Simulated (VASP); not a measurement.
# Li: single point with r2SCAN

Crystal: Li.

```
Li
1.0
    -1.73794    1.73794    1.73794
     1.73794   -1.73794    1.73794
     1.73794    1.73794   -1.73794
Li
1
Direct
  0.00000 0.00000 0.00000
```

| Property | Result |
| --- | --- |
| Program | VASP 6.6.1 |
| Task | single point |
| Functional | r2SCAN |
| Potentials or basis | VASP PAW PBE potentials, release 64 (Li_sv) |
| Cutoff | 520 eV |
| k mesh | 13 × 13 × 13 |
| Occupations | methfessel-paxton, width 0.2 eV |
| Spin | no spin polarisation |
| Dipole correction | no |
| Further INCAR settings | ALGO = Normal; EDIFF = 1e-06; NBANDS = 8 |

```yaml
Band_gap_on_the_k_mesh: none (metal or under the smearing width)
```

Levels at points of the mesh, in eV from the Fermi level:
| k point | band 1 | band 2 | band 3 | band 4 | band 5 | band 6 |
| --- | --- | --- | --- | --- | --- | --- |
| (0.00, 0.00, 0.00) | -48.23 | -3.88 | 15.86 | 15.86 | 15.86 | 20.02 |

It took 29 s on 1 thread of Intel(R) Xeon(R) Platinum 8559C (Emerald Rapids), on a shared host, peak memory 0.14 GiB.
